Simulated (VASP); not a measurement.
# SiO2 in VASP: single point with PBE

Aim: the single point of SiO2 with PBE.

Everything below comes from runs of VASP 6.6.1. Logs are shortened: lines on timing, memory, paths and dates and some standing lists are left out, and cuts for length are marked.

**1. The cell of the first run**

The cell holds a slab with vacuum, 3 atoms: a = 2.698 Å, b = 2.698 Å, c = 26.900 Å, α = 90.00°, β = 90.00°, γ = 120.00°.

**2. Single point, PBE**

Input file INCAR:

```
PREC     = Accurate       # precision mode
ENCUT    = 520            # plane-wave cutoff, eV
EDIFF    = 1E-6           # SCF threshold, eV
ISMEAR   = 0              # smearing method
SIGMA    = 0.01           # smearing width, eV
LREAL    = F              # projectors in reciprocal space
LASPH    = T              # aspherical terms in the spheres
NELM     = 60             # most SCF steps
ALGO     = Normal         # electronic algorithm
ISIF     = 2              # what is computed and relaxed
LWAVE    = F              # write WAVECAR
LCHARG   = F              # write CHGCAR
LDIPOL   = T            
IDIPOL   = 3            
DIPOL    = 0.5 0.5 0.500
GGA      = PE             # functional
NBANDS   = 15             # bands
LUSENCCL = F
```

Input file KPOINTS:

```
Automatic mesh
0
Gamma
  6 6 1
```

Input file POSCAR:

```
SiO2
1.0
    2.6977568877      0.0000000000      0.0000000000
   -1.3488784439      2.3363259980      0.0000000000
    0.0000000000      0.0000000000     26.9000000000
Si O
1 2
Direct
    0.0000000000      0.0000000000      0.5000000000
    0.3333333333      0.6666666667      0.5340426255
    0.6666666667      0.3333333333      0.4659573745
```

Potentials or basis: VASP PAW PBE potentials, release 64 (Si, O).

Started as:

```sh
$ cat potpaw_PBE.64/Si/POTCAR potpaw_PBE.64/O/POTCAR > POTCAR
$ mpirun -np 1 vasp_std > vasp.out
```

OUTCAR:

```text
PREC = Accurate
   ENCUT = 520
   EDIFF = 1E-6
   ISMEAR = 0
   LREAL = F
   LASPH = T
   NELM = 60
   ISIF = 2
   GGA = PE

 ion  position               nearest neighbor table
   1  0.000  0.000  0.500-   2 1.81   3 1.81   3 1.81   2 1.81   3 1.81   2 1.81
   2  0.333  0.667  0.534-   1 1.81   1 1.81   1 1.81
   3  0.667  0.333  0.466-   1 1.81   1 1.81   1 1.81

  LATTYP: Found a hexagonal cell.
 ALAT       =     2.6977568877
 C/A-ratio  =     9.9712468987

  Lattice vectors:

 A1 = (   2.6977568877,   0.0000000000,   0.0000000000)
 A2 = (  -1.3488784439,   2.3363259980,   0.0000000000)
 A3 = (   0.0000000000,   0.0000000000,  26.9000000000)

Analysis of symmetry for initial positions (statically):
=====================================================================
 Subroutine PRICEL returns:
 Original cell was already a primitive cell.

 Routine SETGRP: Setting up the symmetry group for a
 hexagonal supercell.

 Subroutine GETGRP returns: Found 12 space group operations
 (whereof 12 operations were pure point group operations)
 out of a pool of 24 trial point group operations.

The static configuration has the point symmetry D_3d.

Analysis of symmetry for dynamics (positions and initial velocities):
=====================================================================
 Subroutine PRICEL returns:
 Original cell was already a primitive cell.

 Routine SETGRP: Setting up the symmetry group for a
 hexagonal supercell.

 Subroutine GETGRP returns: Found 12 space group operations
 (whereof 12 operations were pure point group operations)
 out of a pool of 24 trial point group operations.

The dynamic configuration has the point symmetry D_3d.

 Subroutine INISYM returns: Found 12 space group operations
 (whereof 12 operations are pure point group operations),
 and found     1 'primitive' translations

----------------------------------------------------------------------------------------

                                     Primitive cell

  volume of cell :     169.5464

  direct lattice vectors                    reciprocal lattice vectors
     2.697756888  0.000000000  0.000000000     0.370678323  0.214011230 -0.000000000
    -1.348878444  2.336325998  0.000000000     0.000000000  0.428022460  0.000000000
     0.000000000  0.000000000 26.900000000     0.000000000 -0.000000000  0.037174721

  length of vectors
     2.697756888  2.697756888 26.900000000     0.428022460  0.428022460  0.037174721

  position of ions in fractional coordinates (direct lattice)
     0.000000000  0.000000000  0.500000000
     0.333333333  0.666666667  0.534042625
     0.666666667  0.333333333  0.465957375

  ion indices of the primitive-cell ions
   primitive index   ion index
                 1           1
                 2           2
                 3           3

----------------------------------------------------------------------------------------

 KPOINTS: Automatic mesh

Automatic generation of k-mesh.
 Grid dimensions read from file:
 generate k-points for:    6    6    1

 Generating k-lattice:

  Cartesian coordinates                     Fractional coordinates (reciprocal lattice)
     0.061779721  0.035668538 -0.000000000     0.166666667  0.000000000  0.000000000
     0.000000000  0.071337077  0.000000000     0.000000000  0.166666667  0.000000000
     0.000000000 -0.000000000  0.037174721     0.000000000  0.000000000  1.000000000

  Length of vectors
     0.071337077  0.071337077  0.037174721

  Shift w.r.t. Gamma in fractional coordinates (k-lattice)
     0.000000000  0.000000000  0.000000000

 Subroutine IBZKPT returns following result:
 ===========================================

 Found      7 irreducible k-points:

 Following reciprocal coordinates:
            Coordinates               Weight
  0.000000  0.000000  0.000000      1.000000
  0.166667  0.000000  0.000000      6.000000
  0.333333  0.000000  0.000000      6.000000
  0.500000  0.000000  0.000000      3.000000
  0.166667  0.166667  0.000000      6.000000
  0.333333  0.166667  0.000000     12.000000
  0.333333  0.333333  0.000000      2.000000
   k-points           NKPTS =      7   k-points in BZ     NKDIM =      7   number of bands    NBANDS=     15
   number of dos      NEDOS =    301   number of ions     NIONS =      3
   total plane-waves  NPLWV =  80000
   dimension x,y,z NGX =    20 NGY =   20 NGZ =  200
   dimension x,y,z NGXF=    40 NGYF=   40 NGZF=  400
   ions per type =               1   2
   NGX,Y,Z   is equivalent  to a cutoff of  12.32, 12.32, 12.36 a.u.
   NGXF,Y,Z  is equivalent  to a cutoff of  24.65, 24.65, 24.72 a.u.
 SYSTEM =  unknown system
   PREC   = accura    normal or accurate (medium, high low for compatibility)
   ISTART =      0    job   : 0-new  1-cont  2-samecut
   ICHARG =      2    charge: 1-file 2-atom 10-const
   ISPIN  =      1    spin polarized calculation?
   LNONCOLLINEAR =      F non collinear calculations
   LSORBIT =      F    spin-orbit coupling
   LASPH  =      T    aspherical Exc in radial PAW
   ENCUT  =  520.0 eV  38.22 Ry    6.18 a.u.   5.02  5.02 50.02*2*pi/ulx,y,z
   NELM   =     60;   NELMIN=  2; NELMDL= -5     # of ELM steps
   EDIFF  = 0.1E-05   stopping-criterion for ELM
   LREAL  =      F    real-space projection
   EDIFFG = 0.1E-04   stopping-criterion for IOM
   NSW    =      0    number of steps for IOM
   IBRION =     -1    ionic relax: 0-MD 1-quasi-New 2-CG
   NFREE  =      0    steps in history (QN), initial steepest desc. (CG)
   ISIF   =      2    stress and relaxation
   ISYM   =      2    0-nonsym 1-usesym 2-fastsym
   POTIM  = 0.5000    time-step for ionic-motion
   TEBEG  =    0.0;   TEEND  =   0.0 temperature during run
   PSTRESS=    0.0 pullay stress
   NELECT =      16.0000    total number of electrons
   NUPDOWN=      -1.0000    fix difference up-down
   EMIN   =  10.00;   EMAX   =-10.00  energy-range for DOS
   EFERMI =   0.00;   METHOD = LEGACY
   ISMEAR =     0;   SIGMA  =   0.01  broadening in eV -4-tet -1-fermi 0-gaus
   EFERMI_NEDOS =   21; number of points for ismear=-14 and -15
   IALGO  =     38    algorithm
   IMIX   =      4    mixing-type and parameters
     AMIX     =   0.40;   BMIX     =  1.00
     AMIX_MAG =   1.60;   BMIX_MAG =  1.00
  volume/ion in A,a.u.               =      56.52       381.39
  Fermi-wavevector in a.u.,A,eV,Ry     =   0.745336  1.408480  7.558383  0.555525
  Thomas-Fermi vector in A             =   1.840899
   LORBIT       =      0    0 simple, 1 ext, 2 COOP (PROOUT), +10 PAW based schemes
   GGA     = PE    functional components
   LHFCALC =     F    Hartree Fock is set to
   AEXX    =    0.0000 exact exchange contribution
   IVDW    =     0    specifies the selected vdW correction
   LEPSILON=     F    determine dielectric tensor
   LRPA    =     F    only Hartree local field effects (RPA)
 non-spin polarized calculation
 Gauss-broadening in eV      SIGMA  =   0.01
  energy-cutoff  :      520.00
  volume of cell :      169.55
 maximum number of plane-waves:      4617
 NGX is ok and might be reduce to    20
   NGX =  9   NGY =  9   NGZ =101

 dipolmoment           0.000000      0.000000      0.000000 electrons x Angstroem

 number of electron      16.0000005 magnetization

 dipolmoment           0.000000      0.000000     -0.000000 electrons x Angstroem

 Free energy of the ion-electron system (eV)
  ---------------------------------------------------
  ext. energy  EPLUGINS =         0.00000000
  ---------------------------------------------------
  free energy    TOTEN  =       -22.76345080 eV

  energy without entropy =      -22.76345080  energy(sigma->0) =      -22.76345080

 E-fermi :  -6.6888     XC(G=0):  -2.1616

 val. band max:       -6.8171817517   @ k =   0.1667   0.1667   0.0000
 cond. band min:      -0.2390249731   @ k =   0.0000   0.0000   0.0000
 fundamental gap:      6.5781567786
 Fermi energy:        -6.6888452106

 k-point     1 :       0.0000    0.0000    0.0000
  band No.  band energies     occupation
      1     -27.8357      2.00000
      2     -24.0848      2.00000
      3     -11.2756      2.00000
      4      -8.7645      2.00000
      5      -8.7645      2.00000
      6      -7.7024      2.00000
      7      -7.7024      2.00000
      8      -7.3982      2.00000
      9      -0.2390      0.00000
     10       1.5597      0.00000
     11       1.9751      0.00000
     12       2.0489      0.00000
     13       2.3482      0.00000
     14       2.6564      0.00000
     15       3.3065      0.00000

 k-point     2 :       0.1667    0.0000    0.0000
  band No.  band energies     occupation
      1     -27.3643      2.00000
      2     -23.9129      2.00000
      3     -11.2275      2.00000
      4     -10.7468      2.00000
      5      -9.3534      2.00000
      6      -8.8910      2.00000
      7      -7.7026      2.00000
      8      -6.8965      2.00000
      9       1.1381      0.00000
     10       2.3747      0.00000
     11       2.7244      0.00000
     12       2.9721      0.00000
     13       3.1103      0.00000
     14       3.4349      0.00000
     15       3.9839      0.00000
[... 59 lines left out ...]
      3     -14.2974      2.00000
      4     -12.6549      2.00000
      5     -11.3984      2.00000
      6      -9.4356      2.00000
      7      -8.0774      2.00000
      8      -7.1196      2.00000
      9       2.6600      0.00000
     10       4.7719      0.00000
     11       6.3898      0.00000
     12       6.4630      0.00000
     13       7.2954      0.00000
     14       7.5537      0.00000
     15       7.7431      0.00000

 k-point     7 :       0.3333    0.3333    0.0000
  band No.  band energies     occupation
      1     -24.2726      2.00000
      2     -24.2726      2.00000
      3     -14.5094      2.00000
      4     -12.3228      2.00000
      5     -12.3228      2.00000
      6     -10.7267      2.00000
      7      -7.4133      2.00000
      8      -7.4133      2.00000
      9       3.7287      0.00000
     10       7.0503      0.00000
     11       7.1565      0.00000
     12       7.1565      0.00000
     13       7.3896      0.00000
     14       8.7559      0.00000
     15       8.7559      0.00000

------------------------ aborting loop because EDIFF is reached ----------------------------------------

 vacuum level on the upper side and lower side of the slab       (xc-potential included)        -0.009        -0.009

  FORCE on cell =-STRESS in cart. coord.  units (eV):
  Direction    XX          YY          ZZ          XY          YZ          ZX
  --------------------------------------------------------------------------------------
  -------------------------------------------------------------------------------------
  Total        0.1700980      0.1700980     -0.0238484     -0.0000000      0.0000000      0.0000000
  in kB        1.6073898      1.6073898     -0.2253623     -0.0000000      0.0000000      0.0000000
  external PRESSURE =       0.9964724 kB  Pullay stress =       0.0000000 kB

 VOLUME and BASIS-vectors are now :
 -----------------------------------------------------------------------------
  energy-cutoff  :      520.00
  volume of cell :      169.55
      direct lattice vectors                 reciprocal lattice vectors
     2.697756888  0.000000000  0.000000000     0.370678323  0.214011230 -0.000000000
    -1.348878444  2.336325998  0.000000000     0.000000000  0.428022460  0.000000000
     0.000000000  0.000000000 26.900000000     0.000000000 -0.000000000  0.037174721

 POSITION                                       TOTAL-FORCE (eV/Angst)
 -----------------------------------------------------------------------------------
      0.00000      0.00000     13.45000         0.000000      0.000000      0.000000
     -0.00000      1.55755     14.36575        -0.000000     -0.000000      0.015219
      1.34888      0.77878     12.53425        -0.000000      0.000000     -0.015219
 -----------------------------------------------------------------------------------
    total drift:                               -0.000000      0.000000      0.000000

  FREE ENERGIE OF THE ION-ELECTRON SYSTEM (eV)
  ---------------------------------------------------
  free  energy   TOTEN  =       -22.7634508025 eV

  energy  without entropy=      -22.7634508025  energy(sigma->0) =      -22.76345080

 vacuum level on the upper side and lower side of the slab         2.157         2.157
```

Run time: 15 s. Hardware: 1 × NVIDIA H100 80GB with 1 thread of AMD EPYC 7R13 (Zen 3), shared host; peak memory 1.3 GiB.

Results:

```yaml
Free_energy: -22.7635 eV
Largest_force: 0.015 eV/Å
Band_gap_on_the_k_mesh: 6.58 eV (least direct gap 7.16 eV)
```

Forces in eV/Å, atoms in the order of the input:
```
Si   0.000  0.000  0.000
O    0.000  0.000  0.015
O    0.000  0.000 -0.015
```

Levels at points of the mesh, in eV from the valence-band top:
| k point | band 4 | band 5 | band 6 | band 7 | band 8 | band 9 | band 10 | band 11 | band 12 | band 13 |
| --- | --- | --- | --- | --- | --- | --- | --- | --- | --- | --- |
| (0.00, 0.00, 0.00) | -1.95 | -1.95 | -0.89 | -0.89 | -0.58 | 6.58 | 8.38 | 8.79 | 8.87 | 9.17 |
| (0.50, 0.00, 0.00) | -6.07 | -3.71 | -1.61 | -1.29 | -0.80 | 8.03 | 10.41 | 12.72 | 14.57 | 14.73 |

Caveat: the k points lie up to 0.45 Å⁻¹ apart.
